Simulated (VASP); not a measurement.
Input:

```yaml
crystal:
  lattice:
    - [-1.56965, 1.59356, 1.56965]
    - [1.61746, -1.59356, 1.61746]
    - [1.56965, 1.59356, -1.56965]
  atoms:
    - { symbol: W, position: [0.00000, 0.00000, 0.00000] }
```

Method: PBE GGA, VASP's PBE PAW potentials (set 64) (plane waves; VASP). Run with 480 eV cut-off, 14×14×14 Γ-centred mesh, first-order Methfessel-Paxton smearing of 0.10 eV, potentials W_sv.

Question: Give the stress tensor in GPa (positive for a compressed cell).

Answer: 
```
-0.16   0.00  -4.27
 0.00   0.55   0.00
-4.27   0.00  -0.16
```
The pressure is its mean diagonal, 0.08 GPa.

The compound is W in the bcc structure. This cell was strained or had an atom moved on purpose.
